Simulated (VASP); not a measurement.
# Gap of AsN, level by level, part 4 of 6

How does the gap of AsN depend on the functional? The cell is invented: it takes the structure of a Materials Project entry for AsP (space group 160 there), with some of its atoms replaced by other elements, volume scaled by an estimate. It may not be a known or stable phase. LASPH is on for some levels and off for others; the table marks which.

VASP 6.6.1, plane waves and PAW; the level of theory is named at each step.

So far. Step 5 (Bands with PBEsol, k 5×5×5): There is no gap at this level. Step 6 (Bands with r2SCAN, k 5×5×5): There is no gap at this level; the bands overlap by 0.13 eV. Semilocal levels underestimate gaps, so a small one may be lost here. The relaxed cell has a = 3.023, c = 11.110 Å (conventional setting).

## Step 7: Bands with TB-mBJ, k 5×5×5

This step: TB-mBJ; plane waves and PAW (As, N); invented cell (VASP 6.6.1).

TB-mBJ is a local potential fitted to gaps: it costs far less than a hybrid but gives no energy.

The input, INCAR:

```
SYSTEM = AsN
PREC = Accurate
ENCUT = 520
EDIFF = 1E-06
NELM = 150
ISMEAR = 0
SIGMA = 0.02
LREAL = .FALSE.
ALGO = Normal
METAGGA = MBJ
LASPH = .TRUE.
NBANDS = 17
LORBIT = 11
LWAVE = .FALSE.
LCHARG = .FALSE.
KPAR = 4
```

The input, POSCAR:

```
AsN
1.0
    1.5114398648      0.8726303735      3.7032867518
   -1.5114398648      0.8726303735      3.7032867518
    0.0000000000     -1.7452607470      3.7032867518
As N
1 1
Direct
    0.2095845238      0.2095845238      0.2095845238
    0.7904154762      0.7904154762      0.7904154762
```

The input, KPOINTS:

```
Automatic mesh
0
Gamma
5 5 5
0 0 0
```

The input, KPOINTS_OPT:

```
Line mode
16
Line-mode
Reciprocal
  0.00000000   0.00000000   0.00000000 GAMMA
  0.50000000   0.00000000   0.00000000 L

  0.50000000   0.00000000   0.00000000 L
  0.50000000   0.20368311  -0.20368311 B1

  0.79631689   0.50000000   0.20368311 B
  0.50000000   0.50000000   0.50000000 Z

  0.50000000   0.50000000   0.50000000 Z
  0.00000000   0.00000000   0.00000000 GAMMA

  0.00000000   0.00000000   0.00000000 GAMMA
  0.35184155   0.00000000  -0.35184155 X

  0.64815845   0.35184155   0.00000000 Q
  0.50000000   0.50000000   0.00000000 F

  0.50000000   0.50000000   0.00000000 F
  0.64815845   0.64815845   0.20368311 P1

  0.64815845   0.64815845   0.20368311 P1
  0.50000000   0.50000000   0.50000000 Z

  0.50000000   0.00000000   0.00000000 L
  0.79631689   0.35184155   0.35184155 P
```

The projector-augmented-wave data sets are As and N (PBE family, release 64).

The run is started by

```console
$ mpirun -np 4 vasp_std
```

Log:

```text
[... set-up lines as in an earlier step ...]
 entering main loop
       N       E                     dE             d eps       ncg     rms          rms(c)
DAV:   1     0.156556546272E+03    0.15656E+03   -0.45763E+03   646   0.515E+02
DAV:   2     0.116891107367E+03   -0.39665E+02   -0.37512E+02   845   0.126E+02
DAV:   3     0.115444566051E+03   -0.14465E+01   -0.14425E+01   773   0.215E+01
DAV:   4     0.115439963375E+03   -0.46027E-02   -0.46025E-02   827   0.136E+00
[...]
DAV:  79     0.120127854215E+03   -0.26341E-05   -0.29237E-10   323   0.653E-05    0.291E-05
DAV:  80     0.120127848813E+03   -0.54012E-05   -0.37479E-10   323   0.697E-05    0.200E-05
DAV:  81     0.120127847990E+03   -0.82389E-06   -0.25822E-10   323   0.579E-05
   1 F= 0.12012785E+03 E0= 0.12012785E+03  d E =-.364415E-12
 Start KPOINTS_OPT (optional k-point list driver)
k-point batch [1-19\144]
       N       E                     dE             ncg
DAV:   1     0.409866096600E+03   -0.43013E+04      646
DAV:   2    -0.342253947236E+03   -0.75212E+03      892
DAV:   3    -0.368755820262E+03   -0.26502E+02      761
DAV:   4    -0.368835556903E+03   -0.79737E-01      852
DAV:   5    -0.368835777321E+03   -0.22042E-03      772
DAV:   6    -0.368835778281E+03   -0.95962E-06      780
[...]
k-point batch [134-144\144]
       N       E                     dE             ncg
DAV:   1     0.280370094071E+04   -0.46592E+04      374
DAV:   2     0.237679086541E+04   -0.42691E+03      498
DAV:   3     0.236421309415E+04   -0.12578E+02      455
DAV:   4     0.236417450137E+04   -0.38593E-01      461
DAV:   5     0.236417438983E+04   -0.11155E-03      442
DAV:   6     0.236417438933E+04   -0.49251E-06      403
```

Elapsed: 49 s, on 4 MPI ranks of Intel Xeon Platinum 8488C (Sapphire Rapids), shared host; peak memory 0.7 GiB.

From OUTCAR (step 7):

```text
  Total       11.8216380     11.8216424     11.3776901      0.0000000      0.0000000      0.0000000
  in kB      646.2915079    646.2917459    622.0207799      0.0000000      0.0000000      0.0000000
  external PRESSURE =     638.2013446 kB  Pullay stress =       0.0000000 kB

 POSITION                                       TOTAL-FORCE (eV/Angst)
 -----------------------------------------------------------------------------------
      0.00000      0.00000      2.32845         0.000000      0.000000      4.508882
      0.00000      0.00000      8.78141         0.000000     -0.000000     -4.508882
 -----------------------------------------------------------------------------------
    total drift:                               -0.000000      0.000011      5.330143

  FREE ENERGIE OF THE ION-ELECTRON SYSTEM (eV)
  ---------------------------------------------------
  free  energy   TOTEN  =       120.1278479895 eV

  energy  without entropy=      120.1278479895  energy(sigma->0) =      120.12784799

[... 2 parts as in an earlier step ...]

[... 1 further part left out ...]
[key lines of the parts left out:]
E-fermi :   5.7099
```

This functional is a potential without an energy, so its energies, forces and stress mean nothing and are not read. Spin-orbit coupling is off here; it would split degenerate levels, and where the valence top consists of them it lifts As p states by about 0.1 eV.

The electronic bands at the labelled points (eV, zero at the valence-band top; v1 is the highest filled band, c1 the lowest empty one):

| point | v4 | v3 | v2 | v1 | c1 | c2 | c3 |
| --- | --- | --- | --- | --- | --- | --- | --- |
| Γ | -8.08 | -3.33 | -3.33 | -3.19 | 2.32 | 5.25 | 5.25 |
| 0.47 of the way | -9.00 | -5.28 | -4.13 | -2.34 | 2.28 | 4.66 | 5.57 |
| L | -11.83 | -4.97 | -4.91 | -1.60 | 0.18 | 3.90 | 5.32 |
| 0.47 of the way | -11.64 | -6.78 | -4.46 | -2.05 | 1.21 | 4.48 | 5.17 |
| B1 | -11.40 | -7.59 | -4.87 | -2.55 | 2.30 | 4.61 | 6.60 |
| jump to B | -11.40 | -7.59 | -4.87 | -2.55 | 2.30 | 4.61 | 6.60 |
| 0.47 of the way | -9.83 | -6.52 | -5.07 | -0.71 | 3.31 | 4.04 | 5.95 |
| Z | -10.05 | -3.32 | -3.32 | -0.12 | 1.60 | 4.81 | 4.81 |
| 0.47 of the way | -9.31 | -3.32 | -3.32 | -1.47 | 2.03 | 5.00 | 5.00 |
| Γ | -8.08 | -3.33 | -3.33 | -3.19 | 2.32 | 5.25 | 5.25 |
| 0.53 of the way | -9.91 | -5.56 | -4.86 | -2.33 | 2.24 | 4.42 | 5.04 |
| X | -11.46 | -7.72 | -4.43 | -2.89 | 2.22 | 4.50 | 6.61 |
| jump to Q | -11.46 | -7.72 | -4.43 | -2.89 | 2.22 | 4.50 | 6.61 |
| 0.47 of the way | -11.42 | -6.80 | -4.86 | -3.35 | 2.58 | 5.33 | 6.01 |
| F | -11.50 | -5.68 | -5.10 | -3.62 | 1.76 | 5.57 | 6.35 |
| 0.47 of the way | -11.48 | -5.80 | -5.08 | -3.38 | 1.72 | 5.54 | 6.27 |
| P1 | -11.42 | -6.02 | -5.01 | -2.72 | 1.54 | 5.45 | 6.04 |
| 0.47 of the way | -9.77 | -6.44 | -4.23 | -0.60 | 2.34 | 4.98 | 5.67 |
| Z | -10.05 | -3.32 | -3.32 | -0.12 | 1.60 | 4.81 | 4.81 |
| jump to L | -11.83 | -4.97 | -4.91 | -1.60 | 0.18 | 3.90 | 5.32 |
| 0.47 of the way | -11.73 | -5.37 | -4.94 | -1.96 | 0.66 | 4.44 | 5.52 |
| P | -11.42 | -6.02 | -5.01 | -2.72 | 1.54 | 5.45 | 6.04 |

Of the projections kept (As, N), the largest for each band there, as a share of the weight inside these atoms' spheres; weight between the spheres isn't counted:

| point | v4 | v3 | v2 | v1 | c1 | c2 | c3 |
| --- | --- | --- | --- | --- | --- | --- | --- |
| Γ | As 0.56 | N 0.78 | N 0.78 | N 0.78 | As 0.71 | As 0.90 | As 0.90 |
| L | As 0.76 | N 0.61 | N 0.66 | As 0.55 | As 0.52 | As 0.74 | As 0.73 |
| B1 | As 0.80 | N 0.53 | N 0.67 | As 0.58 | N 0.51 | As 0.50 | N 0.53 |
| B | As 0.80 | N 0.53 | N 0.67 | As 0.58 | N 0.51 | As 0.50 | N 0.53 |
| Z | As 0.59 | N 0.78 | N 0.78 | N 0.75 | As 0.61 | As 0.91 | As 0.91 |
| Γ | As 0.56 | N 0.78 | N 0.78 | N 0.78 | As 0.71 | As 0.90 | As 0.90 |

The electronic bands as a text plot (rows in eV, shown from -8.0 to 4.8 only; labels by their first letter):

```
    4.5 | +++++    ++++++++   ++       + ++   ++         + ++ ++
    4.0 |      ++++        + +          +  +++            +  +
    3.5 |                 +++           +
    2.9 | +++           ++            ++ +
    2.4 |+             +     +     +++    +    +++      +++
    1.9 |    +       ++       + +++        ++++   +++ ++   ++
    1.3 |     +     +          +                     +          +
    0.8 |          +                                          ++
    0.3 |      ++++                                          +
   -0.3 |                  ******                        ****
   -0.8 |                 *      *                      *
   -1.3 |                *        *                    *
   -1.9 |     ******    *                             *      **
   -2.4 |   **      ** *           *     *****                 **
   -2.9 |***          *             *****     ***    *
   -3.5 |***                  **********         ****      **
   -4.0 | * *        *       **       * *    *           ***
   -4.5 |  * ***  *** *    **          * * ** ***      **
   -5.1 |   * ****     *     *          ***      ******   *  ****
   -5.6 |    *    *     * *               *        **          *
   -6.1 |          *     * **              *      *  *   *      *
   -6.7 |                **                 *    *    ***
   -7.2 |           *  **                    *  *
   -7.7 |            **                       **
         Γ       L    B|B      Z     Γ        X|Q  F P      Z|L P
```

The gap is 0.18 eV, indirect. PBE gave none; this run took 4.7 times the core time.

## Step 8: Starting orbitals for the hybrid

This step: PBE; plane waves and PAW (As, N); invented cell (VASP 6.6.1).

A hybrid converges badly from random orbitals, so a cheap semilocal run writes a WAVECAR on the same mesh first.

The input, INCAR:

```
SYSTEM = AsN
PREC = Accurate
ENCUT = 520
EDIFF = 1E-05
NELM = 100
ISMEAR = 0
SIGMA = 0.02
LREAL = .FALSE.
ALGO = Normal
GGA = PE
NBANDS = 11
LORBIT = 11
LWAVE = .TRUE.
LCHARG = .FALSE.
KPAR = 4
```

POSCAR is that of step 7.

KPOINTS is that of step 7.

The run is started by

```console
$ mpirun -np 4 vasp_std
```

Log:

```text
[... set-up lines as in an earlier step ...]
 entering main loop
       N       E                     dE             d eps       ncg     rms          rms(c)
DAV:   1     0.300413178721E+02    0.30041E+02   -0.48276E+03   418   0.792E+02
DAV:   2    -0.116067715204E+02   -0.41648E+02   -0.40216E+02   565   0.155E+02
DAV:   3    -0.132681085628E+02   -0.16613E+01   -0.16575E+01   508   0.321E+01
DAV:   4    -0.132753588698E+02   -0.72503E-02   -0.72499E-02   457   0.247E+00
DAV:   5    -0.132753876512E+02   -0.28781E-04   -0.28781E-04   493   0.151E-01    0.833E+00
DAV:   6    -0.118435750791E+02    0.14318E+01   -0.15016E+01   475   0.200E+01    0.374E+00
DAV:   7    -0.117251999518E+02    0.11838E+00   -0.11225E+00   439   0.658E+00    0.229E+00
DAV:   8    -0.117115407128E+02    0.13659E-01   -0.12315E-01   487   0.269E+00    0.426E-01
DAV:   9    -0.117089600932E+02    0.25806E-02   -0.13794E-02   469   0.722E-01    0.129E-01
DAV:  10    -0.117090923872E+02   -0.13229E-03   -0.10103E-03   478   0.236E-01    0.294E-02
DAV:  11    -0.117091298935E+02   -0.37506E-04   -0.45796E-05   502   0.541E-02    0.147E-02
DAV:  12    -0.117091360379E+02   -0.61444E-05   -0.59283E-06   359   0.193E-02
   1 F= -.11709136E+02 E0= -.11709136E+02  d E =-.421678E-11
 writing wavefunctions
```

The job ended after 3.2 s (4 MPI ranks; peak memory 0.63 GiB; 9.9 s of CPU time).

Parts of OUTCAR (step 8):

```text
   k-points           NKPTS =     19   k-points in BZ     NKDIM =     19   number of bands    NBANDS=     11

   NELECT =      10.0000    total number of electrons

 E-fermi :   5.4181

 k-point     1 :       0.0000    0.0000    0.0000
  band No.  band energies     occupation
      1     -13.4253      2.00000
      2      -2.3652      2.00000
      3       2.2979      2.00000
      4       2.4734      2.00000
      5       2.4734      2.00000
      6       7.1763      0.00000
      7      10.3334      0.00000
      8      10.3334      0.00000
      9      15.3573      0.00000
     10      18.1273      0.00000
    ...

  Total        0.1624391      0.1624392      0.5446123      0.0000000      0.0000000      0.0000000
  in kB        8.8805828      8.8805861     29.7740740      0.0000000      0.0000000      0.0000000
  external PRESSURE =      15.8450810 kB  Pullay stress =       0.0000000 kB

 POSITION                                       TOTAL-FORCE (eV/Angst)
 -----------------------------------------------------------------------------------
      0.00000      0.00000      2.32845         0.000000      0.000000     -0.039437
      0.00000      0.00000      8.78141         0.000000      0.000000      0.039437
 -----------------------------------------------------------------------------------
    total drift:                                0.000000      0.000010      0.000129

  FREE ENERGIE OF THE ION-ELECTRON SYSTEM (eV)
  ---------------------------------------------------
  free  energy   TOTEN  =       -11.7091360379 eV

  energy  without entropy=      -11.7091360379  energy(sigma->0) =      -11.70913604

[... 8 parts as in an earlier step ...]

[... 8 further parts left out ...]
```

This mesh shows a gap, while another run on the same cell is judged to have none; mesh, path or smearing differ between them.

This step gave:

| Quantity | Value |
| --- | --- |
| SCF cycles | 12 |
| bands | 11 |
| free energy (TOTEN) | -11.71 eV |
| Fermi energy | 5.418 eV |
| pressure | 1.585 GPa |

## Step 9: Bands with HSE06, k 5×5×5

This step: HSE06; plane waves and PAW (As, N); invented cell (VASP 6.6.1).

HSE06 mixes in a quarter of exact exchange at short range, at far higher cost; in semiconductors this cures much of the gap error, while metals seldom gain.

The input, INCAR:

```
SYSTEM = AsN
PREC = Accurate
ENCUT = 520
EDIFF = 1E-06
NELM = 100
ISMEAR = 0
SIGMA = 0.02
LREAL = .FALSE.
ALGO = Normal
LHFCALC = .TRUE.
AEXX = 0.25
GGA = PE
HFSCREEN = 0.2
LASPH = .TRUE.
NBANDS = 11
PRECFOCK = Fast
LORBIT = 11
LWAVE = .FALSE.
LCHARG = .FALSE.
KPAR = 4
```

POSCAR is that of step 8.

KPOINTS is that of step 8.

KPOINTS_OPT, as its differences from that of step 7:

```diff
@@ -1,3 +1,3 @@
 Line mode
-16
+6
 Line-mode
```

The WAVECAR or CHGCAR of an earlier step is read.

The run is started by

```console
$ mpirun -np 4 vasp_std
```

Log:

```text
[banner, memory and clock lines left out]
running    4 mpi-ranks, on    1 nodes
[...]
LDA part: xc-table for (Slater+PW92), standard interpolation
 found WAVECAR, reading the header
 POSCAR, INCAR and KPOINTS ok, starting setup
[...]
reading WAVECAR
 the WAVECAR file was read successfully
 initial charge from wavefunction
 entering main loop
       N       E                     dE             d eps       ncg     rms          rms(c)
DAV:   1    -0.144558029447E+02   -0.14456E+02   -0.76480E-01   436   0.620E+00    0.161E+00
DAV:   2    -0.144596427941E+02   -0.38398E-02   -0.12475E-02   490   0.885E-01    0.109E+00
DAV:   3    -0.144571369550E+02    0.25058E-02   -0.22431E-03   469   0.321E-01    0.635E-01
DAV:   4    -0.144564488105E+02    0.68814E-03   -0.91536E-04   472   0.203E-01    0.341E-01
DAV:   5    -0.144562806300E+02    0.16818E-03   -0.21118E-04   487   0.101E-01    0.190E-01
DAV:   6    -0.144562355799E+02    0.45050E-04   -0.44486E-05   496   0.455E-02    0.107E-01
DAV:   7    -0.144562229875E+02    0.12592E-04   -0.10840E-05   484   0.221E-02    0.606E-02
DAV:   8    -0.144562197410E+02    0.32465E-05   -0.27934E-06   449   0.121E-02    0.344E-02
DAV:   9    -0.144562190982E+02    0.64279E-06   -0.75973E-07   254   0.696E-03
   1 F= -.14456219E+02 E0= -.14456219E+02  d E =-.353438E-33
 Start KPOINTS_OPT (optional k-point list driver)
k-point batch [1-19\54]
       N       E                     dE             ncg
DAV:   1     0.253010061785E+03   -0.53947E+04      418
DAV:   2    -0.610879678077E+03   -0.86389E+03      504
DAV:   3    -0.666417710005E+03   -0.55538E+02      520
DAV:   4    -0.667106809232E+03   -0.68910E+00      484
DAV:   5    -0.667110615049E+03   -0.38058E-02      493
DAV:   6    -0.667110633148E+03   -0.18099E-04      484
DAV:   7    -0.667110633296E+03   -0.14786E-06      468
[...]
k-point batch [39-54\54]
       N       E                     dE             ncg
DAV:   1     0.164747671329E+04   -0.61195E+04      352
DAV:   2     0.930294136895E+03   -0.71718E+03      433
DAV:   3     0.888359869414E+03   -0.41934E+02      421
DAV:   4     0.887893937208E+03   -0.46593E+00      403
DAV:   5     0.887891410042E+03   -0.25272E-02      415
DAV:   6     0.887891399851E+03   -0.10191E-04      400
DAV:   7     0.887891399782E+03   -0.69708E-07      395
```

Elapsed: 2.9 min, on 4 MPI ranks; peak memory 1.1 GiB.

OUTCAR, selected parts (step 9):

```text
 POSITION                                       TOTAL-FORCE (eV/Angst)
 -----------------------------------------------------------------------------------
      0.00000      0.00000      2.32845         0.000000      0.000000     -0.805775
      0.00000      0.00000      8.78141         0.000000      0.000000      0.805775
 -----------------------------------------------------------------------------------
    total drift:                                0.000001      0.000012      0.001850

  FREE ENERGIE OF THE ION-ELECTRON SYSTEM (eV)
  ---------------------------------------------------
  free  energy   TOTEN  =       -14.4562190982 eV

  energy  without entropy=      -14.4562190982  energy(sigma->0) =      -14.45621910

[... 1 part as in an earlier step ...]

[... 2 further parts left out ...]
[key lines of the parts left out:]
E-fermi :   4.9817
```

The k-mesh is coarse for exact exchange; levels may shift by about 0.1 eV on a finer one.

Electronic bands along the path, in eV, zero at the valence-band top; v1 is the highest filled band, c1 the lowest empty one:

| point | v4 | v3 | v2 | v1 | c1 | c2 | c3 |
| --- | --- | --- | --- | --- | --- | --- | --- |
| Γ | -8.82 | -3.70 | -3.39 | -3.39 | 2.58 | 5.89 | 5.89 |
| 0.40 of the way | -9.41 | -5.52 | -4.11 | -2.86 | 3.02 | 5.07 | 6.25 |
| L | -13.09 | -5.40 | -5.19 | -1.74 | 0.29 | 4.21 | 5.99 |
| 0.40 of the way | -12.92 | -7.00 | -4.92 | -2.11 | 1.30 | 5.02 | 5.36 |
| B1 | -12.59 | -8.34 | -5.36 | -2.80 | 2.69 | 5.11 | 7.26 |
| jump to B | -12.59 | -8.34 | -5.36 | -2.80 | 2.69 | 5.11 | 7.26 |
| 0.40 of the way | -10.95 | -7.33 | -5.90 | -0.99 | 3.73 | 4.73 | 6.66 |
| Z | -11.18 | -3.38 | -3.38 | -0.22 | 1.94 | 5.41 | 5.41 |
| 0.40 of the way | -10.52 | -3.38 | -3.38 | -1.36 | 2.25 | 5.57 | 5.57 |
| Γ | -8.82 | -3.70 | -3.39 | -3.39 | 2.58 | 5.89 | 5.89 |
| 0.40 of the way | -9.71 | -5.47 | -4.89 | -2.88 | 3.31 | 4.94 | 5.61 |
| X | -12.68 | -8.48 | -4.80 | -3.25 | 2.62 | 4.97 | 7.28 |
| jump to Q | -12.68 | -8.48 | -4.80 | -3.25 | 2.62 | 4.97 | 7.28 |
| 0.40 of the way | -12.61 | -7.65 | -5.23 | -3.72 | 3.11 | 5.76 | 6.68 |
| F | -12.70 | -6.26 | -5.41 | -4.11 | 2.03 | 6.08 | 7.14 |
| 0.40 of the way | -12.68 | -6.37 | -5.39 | -3.89 | 1.99 | 6.06 | 7.08 |
| P1 | -12.60 | -6.68 | -5.31 | -3.04 | 1.81 | 5.97 | 6.80 |
| 0.40 of the way | -10.82 | -7.42 | -4.59 | -0.91 | 2.46 | 5.88 | 6.49 |
| Z | -11.18 | -3.38 | -3.38 | -0.22 | 1.94 | 5.41 | 5.41 |
| jump to L | -13.09 | -5.40 | -5.19 | -1.74 | 0.29 | 4.21 | 5.99 |
| 0.40 of the way | -13.00 | -5.78 | -5.22 | -2.06 | 0.71 | 4.68 | 6.16 |
| P | -12.60 | -6.68 | -5.31 | -3.04 | 1.81 | 5.97 | 6.80 |

Of the projections kept (As, N), the largest for each band there, as a share of the weight inside these atoms' spheres; weight between the spheres isn't counted:

```
point       v4      v3      v2       v1       c1       c2       c3
    Γ  As 0.55  N 0.80  N 0.78   N 0.78  As 0.70  As 0.89  As 0.89
    L  As 0.76  N 0.61  N 0.66  As 0.53  As 0.50  As 0.76  As 0.71
   B1  As 0.80  N 0.52  N 0.66  As 0.55   N 0.52   N 0.54   N 0.56
    B  As 0.80  N 0.52  N 0.66  As 0.55   N 0.52   N 0.54   N 0.56
    Z  As 0.58  N 0.78  N 0.78   N 0.76  As 0.57  As 0.90  As 0.90
    Γ  As 0.55  N 0.80  N 0.78   N 0.78  As 0.70  As 0.89  As 0.89
```

The electronic bands as a text plot (rows in eV, shown from -8.0 to 5.4 only; labels by their first letter):

```
    5.1 | +++++    +++++++   ++       ++++    +++        +++   +
    4.5 |      ++ +       +               ++++               ++
    4.0 |        +        +++
    3.4 | ++            ++ ++         ++++
    2.9 |+  +          +             +        ++++       ++
    2.3 |            ++      ++ +++++     ++      ++  +++  +
    1.7 |    ++     +          +            ++      ++      +   +
    1.2 |          +                                           +
    0.6 |      ++ +                                          ++
    0.1 |        +           **                          ***
   -0.5 |                  **  **                           *
   -1.0 |                 *                             *
   -1.6 |      ****              **                          *
   -2.2 |    **    *    **         *                  **      **
   -2.7 |   *       *  *                ******                  *
   -3.3 |***         **        *********      ***    *      *
   -3.8 |***                 **      ***         ** *    ***
   -4.4 | *****     *      ****       **    **     *    *  *
   -4.9 |      ***** **                 ****  ***     **     *
   -5.5 |   *  ***     *                **       *****       ****
   -6.1 |    **   *       *                        *     **   **
   -6.6 |               ** **             **      * **          *
   -7.2 |          *    ***                             *
   -7.7 |           *                       **   *    **
         Γ       L    B|B      Z     Γ        X|Q  F P      Z|L P
```

The gap is 0.29 eV, indirect. PBE gave none; this run took 17 times the core time, on fewer points of the path.

(Continued in part 5 of 6.)

[Lines on the potential files, build, host, timing and source positions are cut from VASP's logs without a mark.]

[Logs are printed without paths, hosts, clocks, repeated set-up lines and the standing remarks that a program may print on its own settings, such as how far it seeks lower states.]

[Hosts, paths, dates, database ids (printed as entryN), source tags and the programs' standing remarks are cut or masked in the printed files.]

[A measured line is paired with the nearest computed mode of its activity, which favours agreement.]

[In band tables of VASP the shares of atoms and orbitals are scaled to a sum of 1 inside the atoms' spheres.]
